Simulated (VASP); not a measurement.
Method: PBEsol GGA, VASP's PBE PAW potentials (set 64) (plane waves; VASP).

VASP input:

### POSCAR
```
HgTe
1.0
  3.6295945737   0.0000000000   0.0000000000
  0.0000000000   3.6295945737   0.0000000000
  0.0000000000   0.0000000000   3.6295945737
Hg Te
1 1
Cartesian
  0.0000000000   0.0000000000   0.0000000000
  1.8147972868   1.8147972868   1.8147972868
```

**KPOINTS**
```
K-points
0
gamma
10 10 10
0 0 0
```

INCAR:
```
# general
SYSTEM   =  HgTe
PREC     =  Accurate
ENCUT    =  500
LREAL    =  .FALSE.
LASPH    =  .TRUE.

# electronic loop
EDIFF    =  1E-6
NELM     =  100
ALGO     =  Normal
LMAXMIX  =  6

# smearing
ISMEAR   =  1
SIGMA    =  0.1

# functional
GGA      =  PS

# ions
IBRION   =  2
NSW      =  40
ISIF     =  3
EDIFFG   =  -0.02
PSTRESS  =  100

# output
LWAVE    =  .FALSE.
LCHARG   =  .FALSE.
```

POTCAR, in this order: Hg Te (PBE.64 set). Program: vasp_std.

The run wrote:

### OSZICAR
```
       N       E                     dE             d eps       ncg     rms          rms(c)
DAV:   1     0.107286256680E+03    0.10729E+03   -0.85142E+03  1472   0.122E+03
DAV:   2     0.729467165120E-01   -0.10721E+03   -0.10113E+03  1626   0.276E+02
DAV:   3    -0.374064668286E+01   -0.38136E+01   -0.37685E+01  1731   0.536E+01
DAV:   4    -0.376758355769E+01   -0.26937E-01   -0.26932E-01  1619   0.430E+00
DAV:   5    -0.376790932715E+01   -0.32577E-03   -0.32573E-03  1736   0.493E-01    0.978E+00
DAV:   6    -0.366175792943E+01    0.10615E+00   -0.28746E-01  1631   0.797E+00    0.685E+00
DAV:   7    -0.365616131391E+01    0.55966E-02   -0.50538E-02  1616   0.206E+00    0.146E+00
DAV:   8    -0.365513349943E+01    0.10278E-02   -0.76146E-03  1541   0.127E+00    0.224E-01
DAV:   9    -0.365511380491E+01    0.19695E-04   -0.38757E-04  1631   0.223E-01    0.522E-02
DAV:  10    -0.365511995670E+01   -0.61518E-05   -0.13282E-05  1686   0.354E-02    0.283E-02
DAV:  11    -0.365512273522E+01   -0.27785E-05   -0.20504E-06  1264   0.168E-02    0.486E-03
DAV:  12    -0.365512265999E+01    0.75232E-07   -0.25190E-07   848   0.715E-03
   1 F= -.67067636E+00 E0= -.67063819E+00  d E =-.670676E+00
       N       E                     dE             d eps       ncg     rms          rms(c)
DAV:   1    -0.529956569399E+01   -0.16444E+01   -0.38519E+01  1591   0.787E+01    0.904E+00
DAV:   2    -0.347143944290E+01    0.18281E+01   -0.55575E+00  1521   0.375E+01    0.288E+00
DAV:   3    -0.335329650208E+01    0.11814E+00   -0.36823E-01  1501   0.552E+00    0.197E+00
DAV:   4    -0.332911894082E+01    0.24178E-01   -0.38969E-02  1519   0.128E+00    0.821E-01
DAV:   5    -0.332758738977E+01    0.15316E-02   -0.54932E-03  1596   0.631E-01    0.638E-01
DAV:   6    -0.332758250802E+01    0.48817E-05   -0.89348E-04  1471   0.321E-01    0.184E-01
DAV:   7    -0.332757333726E+01    0.91708E-05   -0.86198E-05  1606   0.729E-02    0.729E-02
DAV:   8    -0.332757203871E+01    0.12986E-05   -0.49811E-06  1526   0.302E-02    0.239E-02
DAV:   9    -0.332757267585E+01   -0.63714E-06   -0.92488E-07   808   0.111E-02
   2 F= -.65511206E+00 E0= -.65494551E+00  d E =0.155643E-01
       N       E                     dE             d eps       ncg     rms          rms(c)
DAV:   1    -0.405166933987E+01   -0.72410E+00   -0.10884E+01  1556   0.438E+01    0.605E+00
DAV:   2    -0.360008959960E+01    0.45158E+00   -0.11568E+00  1476   0.171E+01    0.258E+00
DAV:   3    -0.355665444270E+01    0.43435E-01   -0.10244E-01  1566   0.371E+00    0.222E+00
DAV:   4    -0.354590505072E+01    0.10749E-01   -0.16881E-02  1511   0.987E-01    0.513E-01
DAV:   5    -0.354543748639E+01    0.46756E-03   -0.14551E-03  1536   0.426E-01    0.482E-01
DAV:   6    -0.354540752365E+01    0.29963E-04   -0.90284E-05  1501   0.819E-02    0.386E-01
DAV:   7    -0.354521934146E+01    0.18818E-03   -0.54475E-04  1714   0.355E-01    0.652E-02
DAV:   8    -0.354522584497E+01   -0.65035E-05   -0.85494E-05  1526   0.796E-02    0.770E-02
DAV:   9    -0.354522254329E+01    0.33017E-05   -0.42880E-06  1471   0.235E-02    0.160E-02
DAV:  10    -0.354522186875E+01    0.67454E-06   -0.29673E-06  1480   0.186E-02
   3 F= -.71063677E+00 E0= -.71051596E+00  d E =-.399604E-01
```

### OUTCAR
```
------------------------ aborting loop because EDIFF is reached ----------------------------------------
  FORCE on cell =-STRESS in cart. coord.  units (eV):
  Direction    XX          YY          ZZ          XY          YZ          ZX
  --------------------------------------------------------------------------------------
  Total        2.8166822      2.8166822      2.8166822      0.0000000     -0.0000000      0.0000000
  in kB       99.3684138     99.3684138     99.3684138      0.0000000     -0.0000000      0.0000000
  external PRESSURE =      -0.6315862 kB  Pullay stress =     100.0000000 kB
  volume of cell :       45.42
      direct lattice vectors                 reciprocal lattice vectors
     3.567796106  0.000000000  0.000000000     0.280285075  0.000000000  0.000000000
    -0.000000000  3.567796106  0.000000000    -0.000000000  0.280285075 -0.000000000
    -0.000000000  0.000000000  3.567796106    -0.000000000 -0.000000000  0.280285075
 POSITION                                       TOTAL-FORCE (eV/Angst)
 -----------------------------------------------------------------------------------
      0.00000      0.00000      0.00000        -0.000000      0.000000      0.000000
      1.78390      1.78390      1.78390         0.000000      0.000000      0.000000
 -----------------------------------------------------------------------------------
    total drift:                                0.000000      0.000000     -0.000000
  FREE ENERGIE OF THE ION-ELECTRON SYSTEM (eV)
  ---------------------------------------------------
  free  energy   TOTEN  =        -3.5452218688 eV

  energy  without entropy=       -3.5448594356  energy(sigma->0) =       -3.54510106
  enthalpy is  TOTEN    =        -0.7106367741 eV   P V=        2.8345850947

 reached required accuracy - stopping structural energy minimisation
```
(Selected blocks of OUTCAR.)

CONTCAR:
```
HgTe
   1.00000000000000
     3.5677961060769645    0.0000000000000000    0.0000000000000000
    -0.0000000000000000    3.5677961060769645    0.0000000000000000
    -0.0000000000000000    0.0000000000000000    3.5677961060769645
  Hg              Te
     1     1
Direct
     0.0000000000000000    0.0000000000000000    0.0000000000000000
     0.5000000000000000    0.5000000000000000    0.5000000000000000
```

Energy and stress use the plane-wave basis of the starting cell.

The structure was generated: HgTe was put into the CsCl type type (Pm-3m), which need not be its known phase. This run relaxes it under an external pressure of 10 GPa. Symmetry was kept, so distortions that lower it aren't found.
